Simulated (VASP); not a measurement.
Level of theory: TPSS meta-GGA, VASP's PBE PAW potentials (set 64) (plane waves; VASP 6.6.1).

The input files of a VASP run:

### POSCAR
```
Li2S
1
    0.0000000000     2.8858385917     2.8858385917
    2.8858385917     0.0000000000     2.8858385917
    2.8858385917     2.8858385917     0.0000000000
Li S
2 1
Direct
  0.2500000000   0.2500000000   0.2500000000
  0.7500000000   0.7500000000   0.7500000000
  1.0000000000   0.0000000000   0.0000000000
```

### INCAR
```
! general
SYSTEM  = Li2S
PREC    = Accurate
ENCUT   = 520
LREAL   = .FALSE.
LASPH   = .TRUE.

! electronic loop
EDIFF   = 1E-7
NELM    = 200
ALGO    = All
LMIXTAU = .TRUE.

! smearing
ISMEAR  = 0
SIGMA   = 0.05

! functional
METAGGA = TPSS

! ions
ISIF    = 2

! output
LWAVE   = .FALSE.
LCHARG  = .FALSE.
```

### KPOINTS
```
Automatic mesh
0
Gamma
7 7 7
0 0 0
```

POTCAR, in this order: Li_sv S (PBE.64 set). Program: vasp_std.

The run wrote:

OSZICAR:
```
       N       E                     dE             d eps       ncg     rms           ort
DAV:   1    -0.215180583818E+04   -0.21518E+04   -0.72499E+05   200   0.234E+06
DAV:   2    -0.777173544387E+05   -0.75566E+05   -0.75529E+05   200   0.137E+04
DAV:   3    -0.785869151784E+05   -0.86956E+03   -0.10230E+04   200   0.125E+04
DAV:   4    -0.803162804481E+05   -0.17294E+04   -0.17516E+04   200   0.123E+03
DAV:   5    -0.789118464950E+05    0.14044E+04   -0.48887E+03   200   0.107E+03
```

File stdout:
```
...
 POSCAR found :  2 types and       3 ions
 Reading from existing POTCAR
 Reading from existing POTCAR

 -----------------------------------------------------------------------------
|                                                                             |
|               ----> ADVICE to this user running VASP <----                  |
|                                                                             |
|     You enforced a specific xc type in the INCAR file but a different       |
|     type was found in the POTCAR file.                                      |
|     I HOPE YOU KNOW WHAT YOU ARE DOING!                                     |
|                                                                             |
 -----------------------------------------------------------------------------

 LDA part: xc-table for (None), standard interpolation
 POSCAR, INCAR and KPOINTS ok, starting setup
 WAVECAR not read
 entering main loop
       N       E                     dE             d eps       ncg     rms           ort
DAV:   1    -0.215180583818E+04   -0.21518E+04   -0.72499E+05   200   0.234E+06
DAV:   2    -0.777173544387E+05   -0.75566E+05   -0.75529E+05   200   0.137E+04
DAV:   3    -0.785869151784E+05   -0.86956E+03   -0.10230E+04   200   0.125E+04
DAV:   4    -0.803162804481E+05   -0.17294E+04   -0.17516E+04   200   0.123E+03
DAV:   5    -0.789118464950E+05    0.14044E+04   -0.48887E+03   200   0.107E+03

 -----------------------------------------------------------------------------
|                     _     ____    _    _    _____     _                     |
|                    | |   |  _ \  | |  | |  / ____|   | |                    |
|                    | |   | |_) | | |  | | | |  __    | |                    |
|                    |_|   |  _ <  | |  | | | | |_ |   |_|                    |
|                     _    | |_) | | |__| | | |__| |    _                     |
|                    (_)   |____/   \____/   \_____|   (_)                    |
|                                                                             |
|                                                                             |
|     EDWAV: internal error, the gradient is not orthogonal 1 1 4.83e-3       |
|                                                                             |
|     If you are not a developer, you should not encounter this problem.      |
|     Please submit a bug report.                                             |
|                                                                             |
 -----------------------------------------------------------------------------
```

VASP stops with an error: EDWAV: internal error, the gradient is not orthogonal 1 1 4.83e-3 If you are not a developer, you should not encounter this problem. Please submit a bug report.

The electronic loop had not converged, and the energies printed before the stop are not usable as TPSS energies of Li2S.

The compound is Li2S in the antifluorite structure. This cell is one point of a volume scan, at 1.06 of the reference volume.
